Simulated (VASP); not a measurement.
VASP ran on this input.

**INCAR**
```
SYSTEM = FeAl
PREC = Accurate
ENCUT = 400
EDIFF = 1E-6
NELM = 100
ALGO = Normal
LREAL = .FALSE.
LASPH = .TRUE.
ISMEAR = 1
SIGMA = 0.1
GGA = PE
LMAXMIX = 4
LWAVE = .FALSE.
LCHARG = .FALSE.
ISIF = 2
IBRION = 2
NSW = 40
EDIFFG = -0.01
```

### POSCAR
```
FeAl
1
    2.9682000000     0.0000000000     0.0000000000
    0.0000000000     2.9682000000     0.0000000000
    0.0000000000     0.0000000000     2.9682000000
Al Fe
1 1
Selective dynamics
Direct
  0.5404285426   0.5168452261   0.5000000000 F F F
  0.0000000000   0.0000000000   0.0000000000 F F F
```

KPOINTS:
```
Automatic mesh
0
Gamma
9 9 9
0 0 0
```

POTCAR, in this order: Al Fe (PBE.64 set). Program: vasp_std.

The run wrote:

**standard output**
```
 POSCAR found type information on POSCAR AlFe
 POSCAR found :  2 types and       2 ions
 Reading from existing POTCAR
 Reading from existing POTCAR
 LDA part: xc-table for (Slater+PW92), standard interpolation
 POSCAR, INCAR and KPOINTS ok, starting setup
 WAVECAR not read
 entering main loop
       N       E                     dE             d eps       ncg     rms          rms(c)
DAV:   1     0.255623636156E+02    0.25562E+02   -0.42533E+03  3722   0.973E+02
DAV:   2    -0.133077543556E+02   -0.38870E+02   -0.37424E+02  3699   0.165E+02
DAV:   3    -0.143439983551E+02   -0.10362E+01   -0.10141E+01  4356   0.353E+01
DAV:   4    -0.143647641736E+02   -0.20766E-01   -0.20747E-01  4829   0.466E+00
DAV:   5    -0.143651403349E+02   -0.37616E-03   -0.37615E-03  4562   0.513E-01    0.131E+01
DAV:   6    -0.173040666084E+02   -0.29389E+01   -0.85260E+01  4156   0.137E+02    0.211E+01
DAV:   7    -0.124829078206E+02    0.48212E+01   -0.44357E+01  4196   0.865E+01    0.252E+00
DAV:   8    -0.124630041929E+02    0.19904E-01   -0.22198E-01  3853   0.523E+00    0.156E+00
DAV:   9    -0.124484277229E+02    0.14576E-01   -0.59640E-02  4287   0.379E+00    0.407E-01
DAV:  10    -0.124479732912E+02    0.45443E-03   -0.10207E-03  4669   0.368E-01    0.165E-01
DAV:  11    -0.124479358272E+02    0.37464E-04   -0.67137E-05  4113   0.787E-02    0.306E-02
DAV:  12    -0.124479349684E+02    0.85881E-06   -0.72703E-06  4342   0.382E-02
   1 F= -.12447935E+02 E0= -.12448134E+02  d E =-.124479E+02
 curvature:   0.00 expect dE= 0.000E+00 dE for cont linesearch  0.000E+00
 trial: gam= 0.00000 g(F)=  0.000E+00 g(S)=  0.000E+00 ort = 0.000E+00 (trialstep = 0.100E+01)
 search vector abs. value=  0.100E-09
 reached required accuracy - stopping structural energy minimisation
```

OUTCAR:
```
------------------------ aborting loop because EDIFF is reached ----------------------------------------
  FORCE on cell =-STRESS in cart. coord.  units (eV):
  Direction    XX          YY          ZZ          XY          YZ          ZX
  --------------------------------------------------------------------------------------
  Total       -2.3783871     -2.3015925     -2.2843708      0.1111562      0.0000000      0.0000000
  in kB     -145.7181485   -141.0131228   -139.9579892      6.8102790      0.0000000      0.0000000
  external PRESSURE =    -142.2297535 kB  Pullay stress =       0.0000000 kB
  volume of cell :       26.15
      direct lattice vectors                 reciprocal lattice vectors
     2.968200000  0.000000000  0.000000000     0.336904521  0.000000000  0.000000000
     0.000000000  2.968200000  0.000000000     0.000000000  0.336904521  0.000000000
     0.000000000  0.000000000  2.968200000     0.000000000  0.000000000  0.336904521
 POSITION                                       TOTAL-FORCE (eV/Angst)
 -----------------------------------------------------------------------------------
      1.60410      1.53410      1.48410        -0.680470     -0.293324      0.000000
      0.00000      0.00000      0.00000         0.680470      0.293324      0.000000
 -----------------------------------------------------------------------------------
    total drift:                                0.000502      0.000218      0.000000
  FREE ENERGIE OF THE ION-ELECTRON SYSTEM (eV)
  ---------------------------------------------------
  free  energy   TOTEN  =       -12.4479349684 eV

  energy  without entropy=      -12.4485316786  energy(sigma->0) =      -12.44813387

 reached required accuracy - stopping structural energy minimisation
```
(Selected blocks of OUTCAR.)

Question: Read input and log: which fault does this run have?
A) LSORBIT needs the non-collinear program vasp_ncl
B) POTIM is too large for the ionic optimiser
C) selective dynamics freezes every atom
D) the lattice vectors carry noise near SYMPREC

Answer: C, selective dynamics freezes every atom. The run ends without an error. Against the sound run, the energy per atom (σ→0) rises by 0.024 eV/atom; the pressure rises by 1.14 GPa; the largest force increases by 0.736 eV/Å.

To mend it, correct POSCAR.
**POSCAR**
```
FeAl
1
    2.9682000000     0.0000000000     0.0000000000
    0.0000000000     2.9682000000     0.0000000000
    0.0000000000     0.0000000000     2.9682000000
Al Fe
1 1
Direct
  0.5404285426   0.5168452261   0.5000000000
  0.0000000000   0.0000000000   0.0000000000
```
The mended run (PBE GGA, plane waves, VASP's PBE PAW potentials (set 64)) converges, and its OSZICAR ends with
```
   5 F= -.12495811E+02 E0= -.12496009E+02  d E =-.119933E-04
```

The compound is FeAl in the CsCl type structure. The cell was not relaxed at this level, atoms are displaced from their ideal sites. The run is not spin-polarised, so no magnetic state was tried. The electron count is odd and the run is not spin-polarised, which forces a metal.
